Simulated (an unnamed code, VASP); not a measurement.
**SnO2 in two plane-wave programs**

Wanted: the spread between two codes on one cell, functional and k mesh. The structure shown is the start of the unnamed-code relaxation below; VASP solves that cell, so the two are compared at the walk's first step.

Method: plane waves, with VASP 6.6.1 beside it; PBE, in the unnamed code.

## (1) Starting point

The cell holds 3 atoms: 1 Sn and 2 O. Cell: a = 3.195 Å, b = 3.195 Å, c = 28.308 Å, α = 90.0°, β = 90.0°, γ = 120.0°. Vacuum lies along c.

## (2) the unnamed code: relaxation, PBE

The unnamed code runs on its PAW soft_1 files.

The two programs are compared at the cell with which this relaxation starts, whose forces are those of its first step.

File input.yaml:

```yaml
crystal:
  lattice:
    - [3.1950042412, 0.0, 0.0]
    - [-1.5975021206, 2.766954838, 0.0]
    - [0.0, 0.0, 28.308]
  atoms:
    - { symbol: Sn, position: [0.0, 0.0, 0.3532570298] }
    - { symbol: O, position: [0.3333333333, 0.6666666667, 0.3889838098] }
    - { symbol: O, position: [0.6666666667, 0.3333333333, 0.3175302498] }
  periodic: [true, true, false]
kpoints:
  mp_grid: { grid: [9, 9, 1] }
hamiltonian:
  xc: pbe
  pseudopotentials: { kind: paw, paw: { folder: soft_1 } }
scf:
  occupations: { method: fixed }
output:
  forces: true
  stress: true
  eigenvalues: true
relax:
  adjacent_minimum: "off"
  f_tol: 0.001
  max_steps: 60
```

On the command line:

```bash
> dft run input.yaml --threads 4 --pin off --max-ram 16384MiB --backend cpu --events-out ev --progress --plain --runs-dir out
```

Numbers of over 12 decimals in the logs are rounded to 6 here.

Output:

```text
Warning: output.stress: scf.convergence.dr2_threshold = 1e-9 eV (the default of a walk held to its f_tol) is looser than the 3e-10 eV advised for a printed stress (1e-10 eV for each atom of the cell: 3). What an SCF threshold leaves in a stress goes as its square root, and in the free energy as the threshold itself, and one threshold admits the most on a small cell: [figures from the program's tests cut] Every solve  [...]
Engine: dft, aarch64-unknown-linux-gnu
Pseudopotentials: kind: paw
Pseudopotential: Sn, paw, valence charge 14, recommended cutoff 420 eV (normal), soft_1/Sn.paw
Pseudopotential: O, paw, valence charge 6, recommended cutoff 420 eV (normal), soft_1/O.paw
Functional definition: PBE
  parameter kappa = 0.804
  parameter beta = 0.066725
  exchange = pbe_x(kappa = kappa, mu = beta*pi^2/3)
  correlation = pbe_c(beta = beta)
Crystal: 3 atoms, lattice volume = 250.255 Å³
Basis set: ecut = 420 eV, 4931 PW (Γ), exchange–correlation on 48×48×384 points (8 copies of the dense FFT grid, shifted against one another)
Bands: 17, of which v1, the nominal top of the filled ones, is band 13 counted from 1 (12 counted from 0)
Symmetry: 12 space group operations
Space group: P-3m1 (ITA 164), of the structure as read, at distance tolerance 6.3e-5 Å
k-points: 12 of 81
Non-local potential: Sn, projectors of the file, l = 0: 2, l = 1: 2, l = 2: 2, l = 3: 1
Non-local potential: O, projectors of the file, l = 0: 2, l = 1: 2, l = 2: 1
PAW form: soft (Blöchl's): semilocal exchange-correlation on the pseudo side does not see the compensation charge
PAW one-centre angular grid: Sn, 590 points (default); XC on 64 Gauss nodes
PAW one-centre angular grid: O, 110 points (default); XC on 64 Gauss nodes
Initial density: superposition of atomic densities (neutral atoms: chi_scale 0, normalization atom)
Initial wavefunctions: pseudopotential atomic-orbital guess
Functional: x = pbe(κ = 0.804, μ = 0.219515), c = pbe(β = 0.066725)
SCF iter   1: F=—  HF=-7161.554805 eV  |F-HF|=—  |Δ(HF+E_count)|=         —  Δρ=6.34e-2  dr2=1.05e1  ethr=3.10e-3  ⟨swp⟩=7.2  Hψ=1245  notcnv=0  defer=18
preconditioner: auto → none  [insulator: Δε(μ)=4.546 eV  Ē_g=19.444 eV  n_scr=16 (ndim 8)  ℏωp=12.0 eV  f_vac=0.805  ε∞_Penn≈1.4]
SCF iter   2: F=—  HF=-7159.458279 eV  |F-HF|=—  |Δ(HF+E_count)|=    2.10e0  Δρ=4.45e-2  dr2=3.04e0  ethr=3.10e-3  ⟨swp⟩=5.5  Hψ=766  notcnv=0  defer=24
SCF iter   3: F=—  HF=-7158.608612 eV  |F-HF|=—  |Δ(HF+E_count)|=   8.50e-1  Δρ=9.93e-3  dr2=1.13e-1  ethr=3.10e-3  ⟨swp⟩=4.5  Hψ=647  notcnv=0  defer=22
SCF iter   4: F=—  HF=-7158.603235 eV  |F-HF|=—  |Δ(HF+E_count)|=   5.38e-3  Δρ=1.33e-3  dr2=2.88e-3  ethr=4.36e-4  ⟨swp⟩=3.4  Hψ=429  notcnv=0  defer=24
SCF iter   5: F=—  HF=-7158.601718 eV  |F-HF|=—  |Δ(HF+E_count)|=   1.52e-3  Δρ=3.84e-4  dr2=1.47e-4  ethr=1.11e-5  ⟨swp⟩=4.3  Hψ=549  notcnv=0  defer=24
SCF iter   6: F=—  HF=-7158.601695 eV  |F-HF|=—  |Δ(HF+E_count)|=   2.32e-5  Δρ=2.12e-4  dr2=5.59e-5  ethr=5.64e-7  ⟨swp⟩=3.0  Hψ=476  notcnv=0  defer=24
SCF iter   7: F=—  HF=-7158.601664 eV  |F-HF|=—  |Δ(HF+E_count)|=   3.06e-5  Δρ=5.62e-5  dr2=3.73e-6  ethr=2.15e-7  ⟨swp⟩=2.8  Hψ=404  notcnv=0  defer=24
SCF iter   8: F=—  HF=-7158.601664 eV  |F-HF|=—  |Δ(HF+E_count)|=   3.29e-7  Δρ=9.03e-6  dr2=1.20e-7  ethr=1.44e-8  ⟨swp⟩=3.0  Hψ=445  notcnv=0  defer=24
iter 9 did not close the SCF: its close was put off until two iterations running show no level that it waits for move by more than its bar (scf_convergence_deferred on its scf_iter line)
SCF iter   9: F=-7158.601664 eV  HF=-7158.601664 eV  |F-HF|=2.06e-10  |Δ(HF+E_count)|=   2.05e-8  Δρ=5.29e-7  dr2=4.82e-10  ethr=3.85e-10  ⟨swp⟩=19.9  Hψ=1853  notcnv=0
SCF iter  10: F=-7158.601664 eV  HF=-7158.601664 eV  |F-HF|=4.00e-11  |Δ(HF+E_count)|=  4.73e-10  Δρ=1.21e-7  dr2=2.87e-11  ethr=1.85e-12  ⟨swp⟩=2.2  Hψ=659  notcnv=0
SCF 1 converged in 10 iterations: F = -7158.601664 eV  dr2 = 2.87e-11
  greatest PAW one-centre occupation: 0.996 electrons in one spin orbital (limit 2), on the Sn atom at site 0 (counted from 0), in its partial waves of l = 2
relax step   1: F+E_penalty+E_count = -7158.60166361 eV  Δ(F+E_penalty+E_count) = +0.000e0 eV  max|allowed force component| = 2.031e-1 eV/Å  Δτ_max = 0.0000 Å  (10 SCF iters, dr2 threshold 1.00e-7 eV, accepted)
[...]
relax step   2: F+E_penalty+E_count = -7158.60462556 eV  Δ(F+E_penalty+E_count) = -2.962e-3 eV  max|allowed force component| = 8.174e-3 eV/Å  Δτ_max = 0.0153 Å  (5 SCF iters, dr2 threshold 2.58e-6 eV, accepted)
[...]
relax step   3: F+E_penalty+E_count = -7158.60462560 eV  Δ(F+E_penalty+E_count) = -4.186e-8 eV  max|allowed force component| = 8.327e-3 eV/Å  Δτ_max = 0.0000 Å  (5 SCF iters, accepted)
[...]
relax step   4: F+E_penalty+E_count = -7158.60463065 eV  Δ(F+E_penalty+E_count) = -5.050e-6 eV  max|allowed force component| = 8.715e-6 eV/Å  Δτ_max = 0.0006 Å  (5 SCF iters, dr2 threshold 4.33e-9 eV, accepted)
[...]
relax step   5: F+E_penalty+E_count = -7158.60463065 eV  Δ(F+E_penalty+E_count) = -1.255e-10 eV  max|allowed force component| = 2.353e-5 eV/Å  Δτ_max = 0.0000 Å  (2 SCF iters, accepted)
SCF converged after 2 iterations
Free energy (F): -7158.604631 eV
Harris-Foulkes:  -7158.604631 eV  (|F-HF|=6.18e-11)
Internal energy: -7158.604631 eV  (E = F + TS)
E sigma→0 (E₀):  -7158.604631 eV
Fermi energy:    -8.423344 eV
--- Per-component energies (eV) ---
  E_band       = -505.888477
  E_kinetic    = 506.405444
  E_local      = -43759.572398  (includes V_loc(G=0)·N_el)
  E_nonlocal   = 249.846215
  E_hartree    = 21587.162386
  E_xc         = -267.916372
  E_vxc        = -261.830329  (∫ρ·V_xc dr)
  E_paw        = -4698.507383  (= ΣΔE_a)
  E_vpaw       = -415.064234  (= ΣTr[D̂ρ^β])
  E_aug_tail   = 0.001833  (compensation charges beyond the density's cutoff)
  E_ewald      = 19223.975646
  E_smearing   = -0.000000  (= −TS)
  E_closure    = -0.000000  (closes the sum)
  Σ components = -7158.604631   (vs F -7158.604631, Δ=0.00e0)
--- Forces (eV/Å), atoms counted from 1 ---
  atom   1  Sn    -0.00000000    -0.00000000     0.00000000
  atom   2  O     -0.00000000    -0.00000000     0.00002353
  atom   3  O      0.00000000     0.00000000    -0.00002353
  max |Σ_I F_I| component: 1.02e-20 eV/Å
--- 2D stress c σ (N/m, compression-positive) ---
        1.704024       0.000000       0.000000
        0.000000       1.704024       0.000000
        0.000000       0.000000       0.000000
  P = ½ c Tr σ = 1.7040 N/m
--- Band table (eV; the first three rows and the last of 12) ---
  k-point 0: bands = [... 9 lower, -9.5271, -9.0565, -9.0565, -8.9768, -5.6287, -2.5329, -0.2141, -0.2135]
  k-point 1: bands = [... 9 lower, -9.8197, -9.3972, -8.9411, -8.7236, -5.0448, -2.0833, -0.0267, 0.0370]
  k-point 2: bands = [... 9 lower, -10.3581, -9.6573, -8.8312, -8.6061, -3.9229, -1.2588, 0.4139, 0.7889]
  k-point 11: bands = [... 9 lower, -11.9203, -10.9818, -8.5729, -8.5729, -1.9874, 1.7027, 1.8876, 1.8876]
--- Relaxed structure (5 steps of the walk, 5 accepted, 0 SCFs on fresh bases) ---
  F+E_penalty+E_count = -7158.60463065 eV   max|allowed force component| = 2.353e-5 eV/Å
  cell:  # Å, volume = 250.2550 Å³
    - [3.195004, 0.0, 0.0]
    - [-1.597502, 2.766955, 0.0]
    - [0.0, 0.0, 28.308]
  atoms:
    - { symbol: Sn, position: [0, 0, 0.3532570298] }
    - { symbol: O, position: [0.333333, 0.666667, 0.389501] }
    - { symbol: O, position: [0.666667, 0.333333, 0.317013] }
```

Wall time 4.3 s (4 threads of Arm Neoverse V2, shared host); peak memory 0.48 GiB.

## (3) VASP: single point, PBE, start cell, pair 1

The same cell, functional and mesh now go to VASP, with its own data sets.

Lines of VASP's logs that name or quote its potential files are left out.

File INCAR:

```
SYSTEM = SnO2
PREC = Accurate
ENCUT = 520
EDIFF = 1E-06
NELM = 120
ISMEAR = 0
SIGMA = 0.01
LREAL = .FALSE.
ALGO = Normal
GGA = PE
NBANDS = 19
LORBIT = 11
LWAVE = .FALSE.
LCHARG = .FALSE.
ISIF = 2
LDIPOL = .TRUE.
IDIPOL = 3
DIPOL = 0.5 0.5 0.353
LVHAR = .TRUE.
LASPH = .TRUE.
GGA_COMPAT = .FALSE.
EFERMI = MIDGAP
NELMDL = -8
KPAR = 2
```

File POSCAR:

```
SnO2
1.0
    3.1950042412      0.0000000000      0.0000000000
   -1.5975021206      2.7669548380      0.0000000000
    0.0000000000      0.0000000000     28.3080000000
Sn O
1 2
Direct
    0.0000000000      0.0000000000      0.3532570298
    0.3333334131      0.6666668262      0.3889838208
    0.6666665784      0.3333332324      0.3175302388
```

File KPOINTS:

```
Automatic mesh
0
Gamma
9 9 1
0 0 0
```

PAW data sets: Sn_d and O (PBE family, release 64).

On the command line:

```bash
> mpirun -np 2 vasp_std
```

Output:

```text
[banner, memory and clock lines left out]
running    2 mpi-ranks, on    1 nodes
 distrk:  each k-point on    1 cores,    2 groups
 distr:  one band on    1 cores,    1 groups

 POSCAR found type information on POSCAR SnO
 POSCAR found :  2 types and       3 ions
 LDA part: xc-table for (Slater+PW92), standard interpolation
 POSCAR, INCAR and KPOINTS ok, starting setup
 FFT: planning ... GRIDC
 FFT: planning ... GRID_SOFT
 FFT: planning ... GRID
 WAVECAR not read
 entering main loop
       N       E                     dE             d eps       ncg     rms          rms(c)
DAV:   1     0.237205631234E+03    0.23721E+03   -0.11801E+04   536   0.112E+03
DAV:   2     0.144147515143E+02   -0.22279E+03   -0.21339E+03   620   0.271E+02
DAV:   3    -0.204848761223E+02   -0.34900E+02   -0.34819E+02   616   0.130E+02
DAV:   4    -0.211643138305E+02   -0.67944E+00   -0.67894E+00   591   0.219E+01
DAV:   5    -0.211770040089E+02   -0.12690E-01   -0.12690E-01   632   0.295E+00
DAV:   6    -0.211774239132E+02   -0.41990E-03   -0.41990E-03   636   0.503E-01
DAV:   7    -0.211774370361E+02   -0.13123E-04   -0.13123E-04   662   0.689E-02
DAV:   8    -0.211774371276E+02   -0.91433E-07   -0.91400E-07   537   0.716E-03    0.108E+01
DAV:   9    -0.181736242781E+02    0.30038E+01   -0.13911E+01   695   0.599E+01    0.452E+00
DAV:  10    -0.181855369661E+02   -0.11913E-01   -0.76914E-01   471   0.684E+00    0.226E+00
DAV:  11    -0.181668731469E+02    0.18664E-01   -0.74639E-02   566   0.298E+00    0.738E-01
DAV:  12    -0.181642363176E+02    0.26368E-02   -0.13729E-02   699   0.192E+00    0.980E-02
DAV:  13    -0.181647490099E+02   -0.51269E-03   -0.19219E-03   561   0.390E-01    0.380E-02
DAV:  14    -0.181647872353E+02   -0.38225E-04   -0.12011E-04   635   0.101E-01    0.158E-02
DAV:  15    -0.181648085734E+02   -0.21338E-04   -0.11440E-05   600   0.237E-02    0.903E-03
DAV:  16    -0.181649011680E+02   -0.92595E-04   -0.17073E-05   613   0.540E-02    0.727E-03
DAV:  17    -0.181650264745E+02   -0.12531E-03   -0.27449E-05   553   0.216E-02    0.427E-03
DAV:  18    -0.181650590509E+02   -0.32576E-04   -0.19058E-06   529   0.934E-03    0.105E-03
DAV:  19    -0.181650857782E+02   -0.26727E-04   -0.77500E-07   465   0.496E-03    0.909E-04
DAV:  20    -0.181651011723E+02   -0.15394E-04   -0.38102E-07   490   0.276E-03    0.701E-04
DAV:  21    -0.181651092949E+02   -0.81226E-05   -0.31841E-07   482   0.305E-03    0.301E-04
DAV:  22    -0.181651108997E+02   -0.16048E-05   -0.16506E-08   552   0.991E-04    0.160E-04
DAV:  23    -0.181651121296E+02   -0.12299E-05   -0.10223E-08   444   0.645E-04    0.528E-05
DAV:  24    -0.181651127484E+02   -0.61884E-06   -0.69829E-09   464   0.651E-04
   1 F= -.18165113E+02 E0= -.18165113E+02  d E =0.000000E+00
```

Parts of OUTCAR (step 3):

```text
ion  position               nearest neighbor table
   1  0.000  0.000  0.353-   3 2.10   2 2.10   2 2.10   3 2.10   3 2.10   2 2.10
   2  0.333  0.667  0.389-   1 2.10   1 2.10   1 2.10
   3  0.667  0.333  0.318-   1 2.10   1 2.10   1 2.10

  LATTYP: Found a hexagonal cell.
 ALAT       =     3.1950042412
 C/A-ratio  =     8.8600821354

 Subroutine GETGRP returns: Found 12 space group operations
 (whereof  6 operations were pure point group operations)

The static configuration has the point symmetry C_3v.
 The point group associated with its full space group is D_3d.

 Found     12 irreducible k-points:

   k-points           NKPTS =     12   k-points in BZ     NKDIM =     12   number of bands    NBANDS=     19

   dimension x,y,z NGX =    24 NGY =   24 NGZ =  216
   dimension x,y,z NGXF=    48 NGYF=   48 NGZF=  432

   ENCUT  =  520.0 eV  38.22 Ry    6.18 a.u.   5.94  5.94 52.63*2*pi/ulx,y,z

   NELECT =      26.0000    total number of electrons

 k-points in reciprocal lattice and weights: Automatic mesh
   0.00000000  0.00000000  0.00000000       0.012
   0.11111111 -0.00000000  0.00000000       0.074
   0.22222222  0.00000000  0.00000000       0.074
   0.33333333 -0.00000000  0.00000000       0.074
   0.44444444  0.00000000  0.00000000       0.074
   0.11111111  0.11111111  0.00000000       0.074
   0.22222222  0.11111111  0.00000000       0.148
   0.33333333  0.11111111  0.00000000       0.148
   0.44444444  0.11111111  0.00000000       0.074
   0.22222222  0.22222222  0.00000000       0.074
   0.33333333  0.22222222  0.00000000       0.148
   0.33333333  0.33333333  0.00000000       0.025

 dipolmoment           0.000000      0.000000      0.000002 electrons x Angstroem

 average (electrostatic) potential at core
       1-111.3999       2 -79.7065       3 -79.7065

 E-fermi :  -4.9883

 k-point     1 :       0.0000    0.0000    0.0000
  band No.  band energies     occupation
    ...
      9      -7.5432      2.00000
     10      -7.5432      2.00000
     11      -7.0666      2.00000
     12      -7.0666      2.00000
     13      -6.9749      2.00000
     14      -3.5916      0.00000
     15      -0.4781      0.00000
     16       1.7759      0.00000
     17       1.7865      0.00000
     18       2.1032      0.00000
    ...

 k-point     2 :       0.1111   -0.0000    0.0000
  band No.  band energies     occupation
    ...
      9      -8.1354      2.00000
     10      -7.8465      2.00000
     11      -7.4038      2.00000
     12      -6.9413      2.00000
     13      -6.7004      2.00000
     14      -2.9974      0.00000
     15      -0.0428      0.00000
     16       1.9683      0.00000
     17       2.0384      0.00000
     18       2.3301      0.00000
    ...

 k-point     3 :       0.2222    0.0000    0.0000
  band No.  band energies     occupation
    ...
      9      -9.1155      2.00000
     10      -8.3981      2.00000
     11      -7.6369      2.00000
     12      -6.8199      2.00000
     13      -6.5721      2.00000
     14      -1.8529      0.00000
     15       0.7547      0.00000
     16       2.4208      0.00000
     17       2.7929      0.00000
     18       3.0095      0.00000
    ...

  Total        1.4674195      1.4674195      0.4754972     -0.0000000     -0.0000000      0.0000000
  in kB        9.3946839      9.3946839      3.0442188     -0.0000000     -0.0000000      0.0000000
  external PRESSURE =       7.2778622 kB  Pullay stress =       0.0000000 kB

  energy-cutoff  :      520.00
  volume of cell :      250.25
      direct lattice vectors                 reciprocal lattice vectors
     3.195004241  0.000000000  0.000000000     0.312988630  0.180704070  0.000000000
    -1.597502121  2.766954838  0.000000000     0.000000000  0.361408139  0.000000000
     0.000000000  0.000000000 28.308000000     0.000000000  0.000000000  0.035325703

 POSITION                                       TOTAL-FORCE (eV/Angst)
 -----------------------------------------------------------------------------------
      0.00000      0.00000     10.00000        -0.000000      0.000000     -0.000000
      0.00000      1.84464     11.01135         0.000000     -0.000000      0.262483
      1.59750      0.92232      8.98865        -0.000000      0.000000     -0.262483
 -----------------------------------------------------------------------------------
    total drift:                                0.000137     -0.000184      0.000158

  FREE ENERGIE OF THE ION-ELECTRON SYSTEM (eV)
  ---------------------------------------------------
  free  energy   TOTEN  =       -18.1651127484 eV

  energy  without entropy=      -18.1651127484  energy(sigma->0) =      -18.16511275

 vacuum level on the upper side and lower side of the slab         1.992         1.992

 total charge
# of ion       s       p       d       tot
------------------------------------------
    1        0.916   1.063  10.328  12.307
    2        1.576   3.435   0.000   5.011
    3        1.576   3.435   0.000   5.011
--------------------------------------------------
tot          4.069   7.934  10.328  22.330

[... 3 further parts left out ...]
```

The run ends at a pressure of 0.73 GPa, with forces up to 0.26 eV/Å.

## (4) Differences

Known differences besides the potentials themselves: fixed occupations in the unnamed code, narrow Gaussian smearing in VASP; the unnamed code cuts the interaction across the vacuum, VASP repeats the sheet with a dipole correction (LDIPOL); the cutoff is 420 eV in the unnamed code and 520 eV in VASP. Total energies have different zeros and are not compared.

Forces (eV/Å; atoms numbered as in POSCAR):

```csv
atom,"unnamed code x, y, z","VASP x, y, z"
Sn1,"0.000, 0.000, 0.000","0.000, 0.000, 0.000"
O2,"0.000, 0.000, 0.203","0.000, 0.000, 0.262"
O3,"0.000, 0.000, -0.203","0.000, 0.000, -0.262"
```

The forces differ by 28 meV/Å r.m.s., which is 22.6 % of the r.m.s. force of 0.124 eV/Å (both taken over all components). Where the cell holds vacuum, a pressure given here is an average over it and none of the material.

## (5) the unnamed code: relaxation, PBE

The two programs are compared at the cell with which this relaxation starts, whose forces are those of its first step.

The structure compared here is the start of the unnamed-code relaxation; VASP solves that cell, so the two are compared at the walk's first step.

input.yaml, the sections that differ from step 2:

```yaml
crystal:
  lattice:
    - [3.130458701, 0.0, 0.0]
    - [-1.5652293505, 2.7949038768, 0.0]
    - [0.0, 0.0, 28.308]
  atoms:
    - { symbol: Sn, position: [0.0, 0.0, 0.3532570298] }
    - { symbol: O, position: [0.3330668555, 0.6661337111, 0.3895096912] }
    - { symbol: O, position: [0.6669331445, 0.3338662889, 0.3170043684] }
  periodic: [true, true, false]
# kpoints, hamiltonian, scf, output, relax: as in step 2
```

On the command line:

```bash
> dft run input.yaml --threads 4 --pin off --max-ram 16384MiB --backend cpu --events-out ev --progress --plain --runs-dir out
```

Output:

```text
[...]
Crystal: 3 atoms, lattice volume = 247.676 Å³
Basis set: ecut = 420 eV, 4835 PW (Γ), exchange–correlation on 48×48×384 points (8 copies of the dense FFT grid, shifted against one another)
Bands: 17, of which v1, the nominal top of the filled ones, is band 13 counted from 1 (12 counted from 0)
Symmetry: 4 space group operations
[...]
--- Relaxed structure (4 steps of the walk, 4 accepted, 0 SCFs on fresh bases) ---
  F+E_penalty+E_count = -7158.57971053 eV   max|allowed force component| = 8.333e-5 eV/Å
  cell:  # Å, volume = 247.6761 Å³
    - [3.130458701, 0.0, 0.0]
    - [-1.5652293505, 2.7949038768, 0.0]
    - [0.0, 0.0, 28.308]
  atoms:
    - { symbol: Sn, position: [0.0, 0.0, 0.353257] }
    - { symbol: O, position: [0.332822, 0.665644, 0.389780] }
    - { symbol: O, position: [0.667178, 0.334356, 0.316734] }
[key lines of the parts left out:]
SCF converged after 5 iterations
Free energy (F): -7158.579711 eV
Fermi energy:    -8.462716 eV
P = ½ c Tr σ = 2.6689 N/m
```

The job ended after 7.6 s (4 threads of Arm Neoverse V2, shared host; peak memory 0.53 GiB).

(Continued in part 2 of 2.)

[Lines on the potential files, build, host, timing and source positions are cut from VASP's logs without a mark.]

[Logs are printed without paths, hosts, clocks, repeated set-up lines and the standing remarks that a program may print on its own settings, such as how far it seeks lower states.]

[Hosts, paths, dates, database ids (printed as entryN), source tags and the programs' standing remarks are cut or masked in the printed files.]

[VASP runs that did not converge can be left out without a line of their own.]
